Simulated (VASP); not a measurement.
# ZnSe (F-43m) in VASP: single point with PBE

Aim: the single point of ZnSe with PBE.

Program: VASP 6.6.1. These are calculated values, not measurements. Logs are shortened: lines on timing, memory, paths and dates and some standing lists are left out, and cuts for length are marked.

### 1 The cell of the first run

Symmetry: F-43m, No. 216, cubic system. The conventional cell has a = 5.661 Å, b = 5.661 Å, c = 5.661 Å, α = 90.00°, β = 90.00°, γ = 90.00°. Zn (site symmetry -43m) has 4 Se at 2.45 Å within 3.2 Å. Se (site symmetry -43m) has 4 Zn at 2.45 Å within 3.2 Å.

### 2 Single point, PBE

Contents of INCAR:

```
  PREC = Accurate
  ENCUT = 520
  EDIFF = 1E-6
  ISMEAR = 0
  SIGMA = 0.01
  LREAL = False
  LASPH = True
  NELM = 100
  ALGO = Normal
  ISIF = 2
  LWAVE = False
  LCHARG = False
  GGA = PE
  NBANDS = 16
  LUSENCCL = False
```

Contents of KPOINTS:

```
Automatic mesh
0
Gamma
  6 6 6
```

Contents of POSCAR:

```
ZnSe
1.0
    0.0000000000      2.8305000000      2.8305000000
    2.8305000000      0.0000000000      2.8305000000
    2.8305000000      2.8305000000      0.0000000000
Zn Se
1 1
Direct
    0.0000000000      0.0000000000      0.0000000000
    0.2500000000      0.2500000000      0.2500000000
```

Potentials or basis: VASP PAW PBE potentials, release 64 (Zn, Se).

The run is started by

```console
$ cat potpaw_PBE.64/Zn/POTCAR potpaw_PBE.64/Se/POTCAR > POTCAR
$ mpirun -np 1 vasp_std > vasp.out
```

OUTCAR:

```text
PREC = Accurate
   ENCUT = 520
   EDIFF = 1E-6
   ISMEAR = 0
   LREAL = False
   LASPH = True
   NELM = 100
   ISIF = 2
   GGA = PE

 ion  position               nearest neighbor table
   1  0.000  0.000  0.000-   2 2.45   2 2.45   2 2.45   2 2.45
   2  0.250  0.250  0.250-   1 2.45   1 2.45   1 2.45   1 2.45

  LATTYP: Found a face centered cubic cell.
 ALAT       =     5.6610000000

  Lattice vectors:

 A1 = (   0.0000000000,   2.8305000000,   2.8305000000)
 A2 = (   2.8305000000,   0.0000000000,   2.8305000000)
 A3 = (   2.8305000000,   2.8305000000,   0.0000000000)

Analysis of symmetry for initial positions (statically):
=====================================================================
 Subroutine PRICEL returns:
 Original cell was already a primitive cell.

 Routine SETGRP: Setting up the symmetry group for a
 face centered cubic supercell.

 Subroutine GETGRP returns: Found 24 space group operations
 (whereof 24 operations were pure point group operations)
 out of a pool of 48 trial point group operations.

The static configuration has the point symmetry T_d .

Analysis of symmetry for dynamics (positions and initial velocities):
=====================================================================
 Subroutine PRICEL returns:
 Original cell was already a primitive cell.

 Routine SETGRP: Setting up the symmetry group for a
 face centered cubic supercell.

 Subroutine GETGRP returns: Found 24 space group operations
 (whereof 24 operations were pure point group operations)
 out of a pool of 48 trial point group operations.

The dynamic configuration has the point symmetry T_d .

 Subroutine INISYM returns: Found 24 space group operations
 (whereof 24 operations are pure point group operations),
 and found     1 'primitive' translations

----------------------------------------------------------------------------------------

                                     Primitive cell

  volume of cell :      45.3544

  direct lattice vectors                    reciprocal lattice vectors
     0.000000000  2.830500000  2.830500000    -0.176647235  0.176647235  0.176647235
     2.830500000  0.000000000  2.830500000     0.176647235 -0.176647235  0.176647235
     2.830500000  2.830500000  0.000000000     0.176647235  0.176647235 -0.176647235

  length of vectors
     4.002931488  4.002931488  4.002931488     0.305961987  0.305961987  0.305961987

  position of ions in fractional coordinates (direct lattice)
     0.000000000  0.000000000  0.000000000
     0.250000000  0.250000000  0.250000000

  ion indices of the primitive-cell ions
   primitive index   ion index
                 1           1
                 2           2

----------------------------------------------------------------------------------------

 KPOINTS: Automatic mesh

Automatic generation of k-mesh.
 Grid dimensions read from file:
 generate k-points for:    6    6    6

 Generating k-lattice:

  Cartesian coordinates                     Fractional coordinates (reciprocal lattice)
    -0.029441206  0.029441206  0.029441206     0.166666667  0.000000000  0.000000000
     0.029441206 -0.029441206  0.029441206     0.000000000  0.166666667  0.000000000
     0.029441206  0.029441206 -0.029441206     0.000000000  0.000000000  0.166666667

  Length of vectors
     0.050993664  0.050993664  0.050993664

  Shift w.r.t. Gamma in fractional coordinates (k-lattice)
     0.000000000  0.000000000  0.000000000

 Subroutine IBZKPT returns following result:
 ===========================================

 Found     16 irreducible k-points:

 Following reciprocal coordinates:
            Coordinates               Weight
  0.000000  0.000000  0.000000      1.000000
  0.166667  0.000000  0.000000      8.000000
  0.333333  0.000000  0.000000      8.000000
  0.500000  0.000000  0.000000      4.000000
  0.166667  0.166667  0.000000      6.000000
  0.333333  0.166667  0.000000     24.000000
[... 8 lines left out ...]
 -0.333333  0.333333  0.166667     24.000000
 -0.333333  0.500000  0.166667     12.000000
   k-points           NKPTS =     16   k-points in BZ     NKDIM =     16   number of bands    NBANDS=     16
   number of dos      NEDOS =    301   number of ions     NIONS =      2
   total plane-waves  NPLWV =  27000
   dimension x,y,z NGX =    30 NGY =   30 NGZ =   30
   dimension x,y,z NGXF=    60 NGYF=   60 NGZF=   60
   ions per type =               1   1
   NGX,Y,Z   is equivalent  to a cutoff of  12.46, 12.46, 12.46 a.u.
   NGXF,Y,Z  is equivalent  to a cutoff of  24.92, 24.92, 24.92 a.u.
 SYSTEM =  unknown system
   PREC   = accura    normal or accurate (medium, high low for compatibility)
   ISTART =      0    job   : 0-new  1-cont  2-samecut
   ICHARG =      2    charge: 1-file 2-atom 10-const
   ISPIN  =      1    spin polarized calculation?
   LNONCOLLINEAR =      F non collinear calculations
   LSORBIT =      F    spin-orbit coupling
   LASPH  =      T    aspherical Exc in radial PAW
   ENCUT  =  520.0 eV  38.22 Ry    6.18 a.u.   7.44  7.44  7.44*2*pi/ulx,y,z
   NELM   =    100;   NELMIN=  2; NELMDL= -5     # of ELM steps
   EDIFF  = 0.1E-05   stopping-criterion for ELM
   LREAL  =      F    real-space projection
   EDIFFG = 0.1E-04   stopping-criterion for IOM
   NSW    =      0    number of steps for IOM
   IBRION =     -1    ionic relax: 0-MD 1-quasi-New 2-CG
   NFREE  =      0    steps in history (QN), initial steepest desc. (CG)
   ISIF   =      2    stress and relaxation
   ISYM   =      2    0-nonsym 1-usesym 2-fastsym
   POTIM  = 0.5000    time-step for ionic-motion
   TEBEG  =    0.0;   TEEND  =   0.0 temperature during run
   PSTRESS=    0.0 pullay stress
   NELECT =      18.0000    total number of electrons
   NUPDOWN=      -1.0000    fix difference up-down
   EMIN   =  10.00;   EMAX   =-10.00  energy-range for DOS
   EFERMI =   0.00;   METHOD = LEGACY
   ISMEAR =     0;   SIGMA  =   0.01  broadening in eV -4-tet -1-fermi 0-gaus
   EFERMI_NEDOS =   21; number of points for ismear=-14 and -15
   IALGO  =     38    algorithm
   IMIX   =      4    mixing-type and parameters
     AMIX     =   0.40;   BMIX     =  1.00
     AMIX_MAG =   1.60;   BMIX_MAG =  1.00
  volume/ion in A,a.u.               =      22.68       153.03
  Fermi-wavevector in a.u.,A,eV,Ry     =   1.203074  2.273481 19.692911  1.447388
  Thomas-Fermi vector in A             =   2.338838
   LORBIT       =      0    0 simple, 1 ext, 2 COOP (PROOUT), +10 PAW based schemes
   GGA     = PE    functional components
   LHFCALC =     F    Hartree Fock is set to
   AEXX    =    0.0000 exact exchange contribution
   IVDW    =     0    specifies the selected vdW correction
   LEPSILON=     F    determine dielectric tensor
   LRPA    =     F    only Hartree local field effects (RPA)
 non-spin polarized calculation
 Gauss-broadening in eV      SIGMA  =   0.01
  energy-cutoff  :      520.00
  volume of cell :       45.35
 maximum number of plane-waves:      1243
 NGX is ok and might be reduce to    30
   NGX = 15   NGY = 15   NGZ = 15

 number of electron      18.0000009 magnetization

 Free energy of the ion-electron system (eV)
  ---------------------------------------------------
  ext. energy  EPLUGINS =         0.00000000
  ---------------------------------------------------
  free energy    TOTEN  =        -6.01245328 eV

  energy without entropy =       -6.01245328  energy(sigma->0) =       -6.01245328

 E-fermi :   1.7018     XC(G=0):  -9.3361

 val. band max:        1.6467465718   @ k =   0.0000   0.0000   0.0000
 cond. band min:       2.9496911683   @ k =   0.0000   0.0000   0.0000
 fundamental gap:      1.3029445965
 Fermi energy:         1.7018475244

 k-point     1 :       0.0000    0.0000    0.0000
  band No.  band energies     occupation
      1     -11.6344      2.00000
      2      -4.9154      2.00000
      3      -4.9154      2.00000
      4      -4.9154      2.00000
      5      -4.5427      2.00000
      6      -4.5427      2.00000
[... 8 lines left out ...]
     15      13.1123      0.00000
     16      13.1123      0.00000

 k-point     2 :       0.1667    0.0000    0.0000
  band No.  band energies     occupation
      1     -11.4587      2.00000
      2      -4.8993      2.00000
      3      -4.8886      2.00000
      4      -4.8886      2.00000
      5      -4.5445      2.00000
      6      -4.5445      2.00000
[... 8 lines left out ...]
     15      12.1102      0.00000
     16      12.6766      0.00000

 k-point     3 :       0.3333    0.0000    0.0000
  band No.  band energies     occupation
      1     -11.0642      2.00000
      2      -4.8435      2.00000
      3      -4.8435      2.00000
      4      -4.7452      2.00000
      5      -4.5362      2.00000
      6      -4.5362      2.00000
[... 8 lines left out ...]
     15      12.7044      0.00000
     16      12.7044      0.00000

 k-point     4 :       0.5000    0.0000    0.0000
  band No.  band energies     occupation
      1     -10.8389      2.00000
      2      -4.8272      2.00000
      3      -4.8272      2.00000
      4      -4.5241      2.00000
      5      -4.5241      2.00000
      6      -4.3827      2.00000
[... 8 lines left out ...]
     15      14.7660      0.00000
     16      14.7660      0.00000

 k-point     5 :       0.1667    0.1667    0.0000
  band No.  band energies     occupation
      1     -11.4000      2.00000
      2      -4.9275      2.00000
      3      -4.8627      2.00000
      4      -4.8627      2.00000
      5      -4.5611      2.00000
      6      -4.5305      2.00000
[... 8 lines left out ...]
     15      13.5031      0.00000
     16      13.6896      0.00000

 k-point     6 :       0.3333    0.1667    0.0000
  band No.  band energies     occupation
      1     -11.0747      2.00000
      2      -4.8818      2.00000
      3      -4.8093      2.00000
      4      -4.7879      2.00000
      5      -4.5543      2.00000
      6      -4.5203      2.00000
[... 8 lines left out ...]
     15      13.8538      0.00000
     16      14.2274      0.00000

 k-point     7 :       0.5000    0.1667    0.0000
  band No.  band energies     occupation
      1     -10.7778      2.00000
      2      -4.8261      2.00000
      3      -4.7866      2.00000
      4      -4.5957      2.00000
      5      -4.5205      2.00000
      6      -4.4048      2.00000
[... 8 lines left out ...]
     15      14.4580      0.00000
     16      14.8103      0.00000

 k-point     8 :      -0.3333    0.1667    0.0000
  band No.  band energies     occupation
      1     -10.8536      2.00000
      2      -4.8200      2.00000
      3      -4.8056      2.00000
      4      -4.6206      2.00000
      5      -4.5464      2.00000
      6      -4.4878      2.00000
[... 8 lines left out ...]
     15      13.3592      0.00000
     16      14.8407      0.00000

 k-point     9 :      -0.1667    0.1667    0.0000
  band No.  band energies     occupation
      1     -11.2068      2.00000
      2      -4.8576      2.00000
      3      -4.8560      2.00000
      4      -4.8367      2.00000
      5      -4.5579      2.00000
      6      -4.5268      2.00000
[... 8 lines left out ...]
     15      12.8871      0.00000
     16      14.3349      0.00000

 k-point    10 :       0.3333    0.3333    0.0000
  band No.  band energies     occupation
      1     -10.8716      2.00000
      2      -4.9103      2.00000
      3      -4.7369      2.00000
      4      -4.7369      2.00000
      5      -4.5407      2.00000
      6      -4.5061      2.00000
[... 8 lines left out ...]
     15      14.6016      0.00000
     16      16.9348      0.00000

 k-point    11 :       0.5000    0.3333    0.0000
  band No.  band energies     occupation
      1     -10.6431      2.00000
      2      -4.8509      2.00000
      3      -4.7019      2.00000
      4      -4.6669      2.00000
      5      -4.5073      2.00000
      6      -4.3876      2.00000
[... 8 lines left out ...]
     15      15.1458      0.00000
     16      15.9507      0.00000

 k-point    12 :      -0.3333    0.3333    0.0000
  band No.  band energies     occupation
      1     -10.6362      2.00000
      2      -4.8169      2.00000
      3      -4.7338      2.00000
      4      -4.5851      2.00000
      5      -4.5347      2.00000
      6      -4.3116      2.00000
[... 8 lines left out ...]
     15      12.8088      0.00000
     16      17.2632      0.00000

 k-point    13 :       0.5000    0.5000    0.0000
  band No.  band energies     occupation
      1     -10.5684      2.00000
      2      -4.8854      2.00000
      3      -4.6603      2.00000
      4      -4.6603      2.00000
      5      -4.4940      2.00000
      6      -4.3622      2.00000
[... 8 lines left out ...]
     15      15.5867      0.00000
     16      16.0869      0.00000

 k-point    14 :       0.5000    0.3333    0.1667
  band No.  band energies     occupation
      1     -10.7901      2.00000
      2      -4.8230      2.00000
      3      -4.7759      2.00000
      4      -4.6746      2.00000
      5      -4.5263      2.00000
      6      -4.4761      2.00000
[... 8 lines left out ...]
     15      14.5470      0.00000
     16      15.9695      0.00000

 k-point    15 :      -0.3333    0.3333    0.1667
  band No.  band energies     occupation
      1     -10.6361      2.00000
      2      -4.8025      2.00000
      3      -4.7465      2.00000
      4      -4.5788      2.00000
      5      -4.5491      2.00000
      6      -4.2975      2.00000
[... 8 lines left out ...]
     15      14.7274      0.00000
     16      15.6846      0.00000

 k-point    16 :      -0.3333    0.5000    0.1667
  band No.  band energies     occupation
      1     -10.5647      2.00000
      2      -4.8181      2.00000
      3      -4.6970      2.00000
      4      -4.6241      2.00000
      5      -4.5283      2.00000
      6      -4.2694      2.00000
[... 8 lines left out ...]
     15      15.4213      0.00000
     16      15.8455      0.00000

------------------------ aborting loop because EDIFF is reached ----------------------------------------

  FORCE on cell =-STRESS in cart. coord.  units (eV):
  Direction    XX          YY          ZZ          XY          YZ          ZX
  --------------------------------------------------------------------------------------
  -------------------------------------------------------------------------------------
  Total        0.7380530      0.7380530      0.7380530      0.0000000     -0.0000000      0.0000000
  in kB       26.0722573     26.0722573     26.0722573      0.0000000     -0.0000000      0.0000000
  external PRESSURE =      26.0722573 kB  Pullay stress =       0.0000000 kB

 VOLUME and BASIS-vectors are now :
 -----------------------------------------------------------------------------
  energy-cutoff  :      520.00
  volume of cell :       45.35
      direct lattice vectors                 reciprocal lattice vectors
     0.000000000  2.830500000  2.830500000    -0.176647235  0.176647235  0.176647235
     2.830500000  0.000000000  2.830500000     0.176647235 -0.176647235  0.176647235
     2.830500000  2.830500000  0.000000000     0.176647235  0.176647235 -0.176647235

 POSITION                                       TOTAL-FORCE (eV/Angst)
 -----------------------------------------------------------------------------------
      0.00000      0.00000      0.00000        -0.000000     -0.000000     -0.000000
      1.41525      1.41525      1.41525         0.000000      0.000000      0.000000
 -----------------------------------------------------------------------------------
    total drift:                               -0.000001     -0.000001     -0.000001

  FREE ENERGIE OF THE ION-ELECTRON SYSTEM (eV)
  ---------------------------------------------------
  free  energy   TOTEN  =        -6.0124532842 eV

  energy  without entropy=       -6.0124532842  energy(sigma->0) =       -6.01245328
```

Wall time 26 s (1 × NVIDIA H100 80GB with 1 thread of Intel Xeon Platinum 8481C at 2.70GHz (Sapphire Rapids), shared host); peak memory 1.1 GiB.

Results:

- Free energy: -6.0125 eV
- Pressure: 2.6 GPa
- Band gap on the k mesh: 1.30 eV
